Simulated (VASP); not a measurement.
# LaGe (Cmcm) in VASP: notebook

LaGe is run at these levels: PBEsol; tasks: single point.

All numbers are computed with VASP 6.6.1; they aren't measurements. Logs are shortened: lines on timing, memory, paths and dates and some standing lists are left out, and cuts for length are marked.

**1. The cell of the first run**

Symmetry: Cmcm, No. 63, orthorhombic system. Conventional cell: a = 4.560 Å, b = 11.331 Å, c = 4.061 Å, α = 90.00°, β = 90.00°, γ = 90.00°. Within 4.1 Å of La (site symmetry m2m) lie 7 Ge at 3.13 to 3.34 Å and 8 La at 3.75 to 4.06 Å. Ge (site symmetry m2m) has 2 Ge at 2.67 Å and 7 La at 3.13 to 3.34 Å within 3.5 Å.

**2. Single point, PBEsol**

INCAR reads:

```
PREC = Accurate
ENCUT = 500
EDIFF = 1E-6
ISMEAR = 0
SIGMA = 0.05
LREAL = False
LASPH = True
NELM = 200
ALGO = Normal
ISIF = 2
LWAVE = False
LCHARG = False
GGA = PS
NBANDS = 33
GGA_COMPAT = False
LMAXMIX = 6
```

KPOINTS reads:

```
regular mesh
0
Gamma
  8 8 8
```

POSCAR reads:

```
LaGe
1.0
    2.2801391103     -5.6656456415      0.0000000000
    2.2801391103      5.6656456415      0.0000000000
    0.0000000000      0.0000000000      4.0609536507
La Ge
2 2
Direct
    0.8611178108      0.1388821892      0.2500000000
    0.1388821892      0.8611178108      0.7500000000
    0.5767837913      0.4232162087      0.2500000000
    0.4232162087      0.5767837913      0.7500000000
```

Potentials or basis: VASP PAW PBE potentials, release 64 (La, Ge_d).

Started as:

```console
$ cat potpaw_PBE.64/La/POTCAR potpaw_PBE.64/Ge_d/POTCAR > POTCAR
$ mpirun -np 1 vasp_std > vasp.out
```

OUTCAR:

```text
PREC = Accurate
   ENCUT = 500
   EDIFF = 1E-6
   ISMEAR = 0
   LREAL = False
   LASPH = True
   NELM = 200
   ISIF = 2
   GGA = PS

 ion  position               nearest neighbor table
   1  0.861  0.139  0.250-   4 3.13   4 3.13   4 3.13   4 3.13   3 3.22
   2  0.139  0.861  0.750-   3 3.13   3 3.13   3 3.13   3 3.13   4 3.22
   3  0.577  0.423  0.250-   4 2.67   4 2.67   2 3.13   2 3.13   2 3.13   2 3.13   1 3.22
   4  0.423  0.577  0.750-   3 2.67   3 2.67   1 3.13   1 3.13   1 3.13   1 3.13   2 3.22

  LATTYP: Found a base centered orthorhombic cell.
 ALAT       =     4.5602782206
 B/A-ratio  =     2.4847806943
 C/A-ratio  =     0.8905056784

  Lattice vectors:

 A1 = (   2.2801391103,  -5.6656456415,   0.0000000000)
 A2 = (   2.2801391103,   5.6656456415,   0.0000000000)
 A3 = (   0.0000000000,   0.0000000000,   4.0609536507)

Analysis of symmetry for initial positions (statically):
=====================================================================
 Subroutine PRICEL returns:
 Original cell was already a primitive cell.

 Routine SETGRP: Setting up the symmetry group for a
 base centered orthorhombic supercell.

 Subroutine GETGRP returns: Found  8 space group operations
 (whereof  4 operations were pure point group operations)
 out of a pool of  8 trial point group operations.

The static configuration has the point symmetry C_2h.
 The point group associated with its full space group is D_2h.

Analysis of symmetry for dynamics (positions and initial velocities):
=====================================================================
 Subroutine PRICEL returns:
 Original cell was already a primitive cell.

 Routine SETGRP: Setting up the symmetry group for a
 base centered orthorhombic supercell.

 Subroutine GETGRP returns: Found  8 space group operations
 (whereof  4 operations were pure point group operations)
 out of a pool of  8 trial point group operations.

The dynamic configuration has the point symmetry C_2h.
 The point group associated with its full space group is D_2h.

 Subroutine INISYM returns: Found  8 space group operations
 (whereof  4 operations are pure point group operations),
 and found     1 'primitive' translations

----------------------------------------------------------------------------------------

                                     Primitive cell

  volume of cell :     104.9225

  direct lattice vectors                    reciprocal lattice vectors
     2.280139110 -5.665645642  0.000000000     0.219284866 -0.088251195  0.000000000
     2.280139110  5.665645642  0.000000000     0.219284866  0.088251195  0.000000000
     0.000000000  0.000000000  4.060953651     0.000000000  0.000000000  0.246247578

  length of vectors
     6.107255922  6.107255922  4.060953651     0.236377084  0.236377084  0.246247578

  position of ions in fractional coordinates (direct lattice)
     0.861117811  0.138882189  0.250000000
     0.138882189  0.861117811  0.750000000
     0.576783791  0.423216209  0.250000000
     0.423216209  0.576783791  0.750000000

  ion indices of the primitive-cell ions
   primitive index   ion index
                 1           1
                 2           2
                 3           3
                 4           4

----------------------------------------------------------------------------------------

 KPOINTS: regular mesh

Automatic generation of k-mesh.
 Grid dimensions read from file:
 generate k-points for:    8    8    8

 Generating k-lattice:

  Cartesian coordinates                     Fractional coordinates (reciprocal lattice)
     0.027410608 -0.011031399  0.000000000     0.125000000  0.000000000  0.000000000
     0.027410608  0.011031399  0.000000000     0.000000000  0.125000000  0.000000000
     0.000000000  0.000000000  0.030780947     0.000000000  0.000000000  0.125000000

  Length of vectors
     0.029547136  0.029547136  0.030780947

  Shift w.r.t. Gamma in fractional coordinates (k-lattice)
     0.000000000  0.000000000  0.000000000

 Subroutine IBZKPT returns following result:
 ===========================================

 Found    105 irreducible k-points:

 Following reciprocal coordinates:
            Coordinates               Weight
  0.000000  0.000000  0.000000      1.000000
  0.125000 -0.000000  0.000000      4.000000
  0.250000 -0.000000  0.000000      4.000000
  0.375000  0.000000  0.000000      4.000000
  0.500000 -0.000000  0.000000      2.000000
  0.125000  0.125000  0.000000      2.000000
[... 16 lines left out ...]
  0.125000 -0.000000  0.125000      8.000000
  0.250000 -0.000000  0.125000      8.000000
 [... further k-points ...]
   k-points           NKPTS =    105   k-points in BZ     NKDIM =    105   number of bands    NBANDS=     33
   number of dos      NEDOS =    301   number of ions     NIONS =      4
   total plane-waves  NPLWV =  69120
   dimension x,y,z NGX =    48 NGY =   48 NGZ =   30
   dimension x,y,z NGXF=    96 NGYF=   96 NGZF=   60
   ions per type =               2   2
   NGX,Y,Z   is equivalent  to a cutoff of  13.07, 13.07, 12.28 a.u.
   NGXF,Y,Z  is equivalent  to a cutoff of  26.13, 26.13, 24.56 a.u.
 SYSTEM =  unknown system
   PREC   = accura    normal or accurate (medium, high low for compatibility)
   ISTART =      0    job   : 0-new  1-cont  2-samecut
   ICHARG =      2    charge: 1-file 2-atom 10-const
   ISPIN  =      1    spin polarized calculation?
   LNONCOLLINEAR =      F non collinear calculations
   LSORBIT =      F    spin-orbit coupling
   LASPH  =      T    aspherical Exc in radial PAW
   ENCUT  =  500.0 eV  36.75 Ry    6.06 a.u.  11.13 11.13  7.40*2*pi/ulx,y,z
   NELM   =    200;   NELMIN=  2; NELMDL= -5     # of ELM steps
   EDIFF  = 0.1E-05   stopping-criterion for ELM
   LREAL  =      F    real-space projection
   EDIFFG = 0.1E-04   stopping-criterion for IOM
   NSW    =      0    number of steps for IOM
   IBRION =     -1    ionic relax: 0-MD 1-quasi-New 2-CG
   NFREE  =      0    steps in history (QN), initial steepest desc. (CG)
   ISIF   =      2    stress and relaxation
   ISYM   =      2    0-nonsym 1-usesym 2-fastsym
   POTIM  = 0.5000    time-step for ionic-motion
   TEBEG  =    0.0;   TEEND  =   0.0 temperature during run
   PSTRESS=    0.0 pullay stress
   NELECT =      50.0000    total number of electrons
   NUPDOWN=      -1.0000    fix difference up-down
   EMIN   =  10.00;   EMAX   =-10.00  energy-range for DOS
   EFERMI =   0.00;   METHOD = LEGACY
   ISMEAR =     0;   SIGMA  =   0.05  broadening in eV -4-tet -1-fermi 0-gaus
   EFERMI_NEDOS =   21; number of points for ismear=-14 and -15
   IALGO  =     38    algorithm
   IMIX   =      4    mixing-type and parameters
     AMIX     =   0.40;   BMIX     =  1.00
     AMIX_MAG =   1.60;   BMIX_MAG =  1.00
  volume/ion in A,a.u.               =      26.23       177.01
  Fermi-wavevector in a.u.,A,eV,Ry     =   1.278719  2.416429 22.247202  1.635123
  Thomas-Fermi vector in A             =   2.411246
   LORBIT       =      0    0 simple, 1 ext, 2 COOP (PROOUT), +10 PAW based schemes
   GGA     = PS    functional components
   LHFCALC =     F    Hartree Fock is set to
   AEXX    =    0.0000 exact exchange contribution
   IVDW    =     0    specifies the selected vdW correction
   LEPSILON=     F    determine dielectric tensor
   LRPA    =     F    only Hartree local field effects (RPA)
 non-spin polarized calculation
 Gauss-broadening in eV      SIGMA  =   0.05
  energy-cutoff  :      500.00
  volume of cell :      104.92
 maximum number of plane-waves:      2686
 NGX is ok and might be reduce to    48
   NGX = 23   NGY = 23   NGZ = 15

 number of electron      49.9999988 magnetization

 Free energy of the ion-electron system (eV)
  ---------------------------------------------------
  ext. energy  EPLUGINS =         0.00000000
  ---------------------------------------------------
  free energy    TOTEN  =       -24.02583358 eV

  energy without entropy =      -24.02087070  energy(sigma->0) =      -24.02335214

 E-fermi :   7.7961     XC(G=0): -10.5182

 val. band max:        7.7911264003   @ k =   0.5000  -0.0000   0.1250
 cond. band min:       7.8086142524   @ k =   0.3750   0.0000   0.3750
 fundamental gap:      0.0174878521
 Fermi energy:         7.7960837421

 k-point     1 :       0.0000    0.0000    0.0000
  band No.  band energies     occupation
      1     -24.7836      2.00000
      2     -24.6415      2.00000
      3     -16.3542      2.00000
      4     -16.3073      2.00000
      5     -16.2549      2.00000
      6     -16.2448      2.00000
[... 25 lines left out ...]
     32       9.7946      0.00000
     33       9.8361      0.00000

 k-point     2 :       0.1250   -0.0000    0.0000
  band No.  band energies     occupation
      1     -24.7783      2.00000
      2     -24.6445      2.00000
      3     -16.3542      2.00000
      4     -16.3079      2.00000
      5     -16.2553      2.00000
      6     -16.2447      2.00000
[... 25 lines left out ...]
     32       9.8602      0.00000
     33       9.9019      0.00000

 k-point     3 :       0.2500   -0.0000    0.0000
  band No.  band energies     occupation
      1     -24.7643      2.00000
      2     -24.6531      2.00000
      3     -16.3540      2.00000
      4     -16.3093      2.00000
      5     -16.2564      2.00000
      6     -16.2444      2.00000
[... 25 lines left out ...]
     32       9.8926      0.00000
     33       9.9869      0.00000

 k-point     4 :       0.3750    0.0000    0.0000
  band No.  band energies     occupation
      1     -24.7475      2.00000
      2     -24.6645      2.00000
      3     -16.3539      2.00000
      4     -16.3106      2.00000
      5     -16.2575      2.00000
      6     -16.2441      2.00000
[... 25 lines left out ...]
     32       9.8285      0.00000
     33       9.9875      0.00000

 k-point     5 :       0.5000   -0.0000    0.0000
  band No.  band energies     occupation
      1     -24.7389      2.00000
      2     -24.6708      2.00000
      3     -16.3539      2.00000
      4     -16.3112      2.00000
      5     -16.2580      2.00000
      6     -16.2440      2.00000
[... 604 lines left out ...]
 k-point    22 :       0.0000    0.0000    0.1250
  band No.  band energies     occupation
      1     -24.7743      2.00000
      2     -24.6428      2.00000
      3     -16.3509      2.00000
      4     -16.3024      2.00000
      5     -16.2555      2.00000
      6     -16.2493      2.00000
[... 25 lines left out ...]
     32       9.8902      0.00000
     33       9.9676      0.00000

 k-point    23 :       0.1250   -0.0000    0.1250
  band No.  band energies     occupation
      1     -24.7693      2.00000
      2     -24.6456      2.00000
      3     -16.3509      2.00000
      4     -16.3029      2.00000
      5     -16.2557      2.00000
      6     -16.2492      2.00000
[... 25 lines left out ...]
     32       9.9046      0.00000
     33       9.9184      0.00000

 k-point    24 :       0.2500   -0.0000    0.1250
  band No.  band energies     occupation
      1     -24.7562      2.00000
      2     -24.6534      2.00000
      3     -16.3509      2.00000
      4     -16.3041      2.00000
      5     -16.2561      2.00000
      6     -16.2489      2.00000
[... 25 lines left out ...]
     32       9.9123      0.00000
     33       9.9424      0.00000

 [... further k-points ...]

------------------------ aborting loop because EDIFF is reached ----------------------------------------

  FORCE on cell =-STRESS in cart. coord.  units (eV):
  Direction    XX          YY          ZZ          XY          YZ          ZX
  --------------------------------------------------------------------------------------
  -------------------------------------------------------------------------------------
  Total       -0.3202861     -0.9391651     -0.1661234      0.0000000     -0.0000000      0.0000000
  in kB       -4.8907998    -14.3411418     -2.5367204      0.0000000     -0.0000000      0.0000000
  external PRESSURE =      -7.2562207 kB  Pullay stress =       0.0000000 kB

 VOLUME and BASIS-vectors are now :
 -----------------------------------------------------------------------------
  energy-cutoff  :      500.00
  volume of cell :      104.92
      direct lattice vectors                 reciprocal lattice vectors
     2.280139110 -5.665645642  0.000000000     0.219284866 -0.088251195  0.000000000
     2.280139110  5.665645642  0.000000000     0.219284866  0.088251195  0.000000000
     0.000000000  0.000000000  4.060953651     0.000000000  0.000000000  0.246247578

 POSITION                                       TOTAL-FORCE (eV/Angst)
 -----------------------------------------------------------------------------------
      2.28014     -4.09193      1.01524         0.000000     -0.010208     -0.000000
      2.28014      4.09193      3.04572         0.000000      0.010208     -0.000000
      2.28014     -0.87006      1.01524         0.000000      0.024662      0.000000
      2.28014      0.87006      3.04572         0.000000     -0.024662     -0.000000
 -----------------------------------------------------------------------------------
    total drift:                               -0.000000     -0.000000     -0.000000

  FREE ENERGIE OF THE ION-ELECTRON SYSTEM (eV)
  ---------------------------------------------------
  free  energy   TOTEN  =       -24.0258335842 eV

  energy  without entropy=      -24.0208706977  energy(sigma->0) =      -24.02335214
```

Wall time 5.8 min (1 thread of Intel Xeon 6975P-C (Granite Rapids), shared host); peak memory 0.47 GiB.

Results:

```yaml
Free_energy: -24.0258 eV
Pressure: -0.7 GPa
Largest_force: 0.025 eV/Å
Band_gap_on_the_k_mesh: zero (bands 25 and 26 overlap by 1.09 eV)
```

Forces on the atoms (eV/Å):
```
La   0.000 -0.010  0.000
La   0.000  0.010  0.000
Ge   0.000  0.025  0.000
Ge   0.000 -0.025  0.000
```

Levels at points of the mesh, in eV from the Fermi level:
| k point | band 21 | band 22 | band 23 | band 24 | band 25 | band 26 | band 27 | band 28 | band 29 | band 30 |
| --- | --- | --- | --- | --- | --- | --- | --- | --- | --- | --- |
| (0.00, 0.00, 0.00) | -1.99 | -1.89 | -1.25 | -1.17 | 0.47 | 0.58 | 1.23 | 1.44 | 1.47 | 1.98 |
| (0.50, 0.00, 0.00) | -3.27 | -2.32 | -2.22 | -1.86 | 0.25 | 0.96 | 1.12 | 1.51 | 1.72 | 1.87 |
| (0.50, 0.50, 0.00) | -2.17 | -1.67 | -1.54 | -0.90 | -0.88 | 0.67 | 1.20 | 1.52 | 1.57 | 1.75 |
| (0.00, 0.00, 0.50) | -2.87 | -2.87 | -2.21 | -2.21 | -0.53 | -0.53 | 1.75 | 1.75 | 1.89 | 1.89 |
| (0.50, 0.00, 0.50) | -2.65 | -2.65 | -1.41 | -1.41 | 0.06 | 0.06 | 1.73 | 1.73 | 2.05 | 2.05 |
| (0.50, 0.50, 0.50) | -3.36 | -3.36 | -1.76 | -1.76 | -0.22 | -0.22 | 1.08 | 1.08 | 1.18 | 1.18 |

Caveat: the PAW data sets were made with another functional, which shifts forces and pressure a little; spin-orbit coupling is left out, which moves the levels of the heavy elements.

**3. Single point, PBEsol (26.49 Å³/atom)**

This run uses another cell than the first one, of 26.49 Å³/atom.

INCAR reads:

```
SYSTEM = LaGe
  PREC = Accurate
  ENCUT = 500
  EDIFF = 1E-6
  ISMEAR = 0
  SIGMA = 0.05
  LREAL = .False.
  LASPH = .True.
  NELM = 200
  ALGO = Normal
  ISIF = 2
  LWAVE = .False.
  LCHARG = .False.
  GGA = PS
  NBANDS = 33
  GGA_COMPAT = .False.
  LMAXMIX = 6
```

KPOINTS reads:

```
regular mesh
0
Gamma
  8 8 8
  0 0 0
```

POSCAR reads:

```
LaGe
1.0
    2.2943147931     -5.6455808318      0.0000000000
    2.2943147931      5.6455808318      0.0000000000
    0.0000000000      0.0000000000      4.0903073960
La Ge
2 2
Direct
    0.8617087406      0.1382912594      0.2500000000
    0.1382912594      0.8617087406      0.7500000000
    0.5769580434      0.4230419566      0.2500000000
    0.4230419566      0.5769580434      0.7500000000
```

Potentials or basis: VASP PAW PBE potentials, release 64 (La, Ge_d).

Started as:

```console
$ cat potpaw_PBE.64/La/POTCAR potpaw_PBE.64/Ge_d/POTCAR > POTCAR
$ mpirun -np 1 vasp_std > vasp.out
```

Wall time 4.8 min (1 thread of Intel Xeon 6975P-C (Granite Rapids), shared host); peak memory 0.47 GiB.

The run converged. Its results:

```
Free energy            : -24.0219 eV
Pressure               : -1.3 GPa
Largest force          : 0.012 eV/Å
Band gap on the k mesh : zero (bands 25 and 26 overlap by 1.01 eV)
```

Forces on the atoms (eV/Å):
```
La   0.000  0.000  0.000
La   0.000  0.000  0.000
Ge   0.000 -0.012  0.000
Ge   0.000  0.012  0.000
```

Levels at points of the mesh, in eV from the Fermi level:
```
           k point  band 22  band 23  band 24  band 25  band 26  band 27  band 28  band 29
(0.00, 0.00, 0.00)    -1.89    -1.27    -1.14     0.42     0.63     1.18     1.44     1.47
(0.50, 0.00, 0.00)    -2.30    -2.23    -1.83     0.25     0.96     1.10     1.52     1.68
(0.50, 0.50, 0.00)    -1.66    -1.56    -0.89    -0.87     0.66     1.19     1.54     1.55
(0.00, 0.00, 0.50)    -2.83    -2.20    -2.20    -0.49    -0.49     1.73     1.73     1.88
(0.50, 0.00, 0.50)    -2.60    -1.38    -1.38     0.02     0.02     1.73     1.73     2.04
(0.50, 0.50, 0.50)    -3.34    -1.74    -1.74    -0.17    -0.17     1.11     1.11     1.18
```

Caveat: the PAW data sets were made with another functional, which shifts forces and pressure a little; spin-orbit coupling is left out, which moves the levels of the heavy elements.

(Part 1 of 2 ends here.)
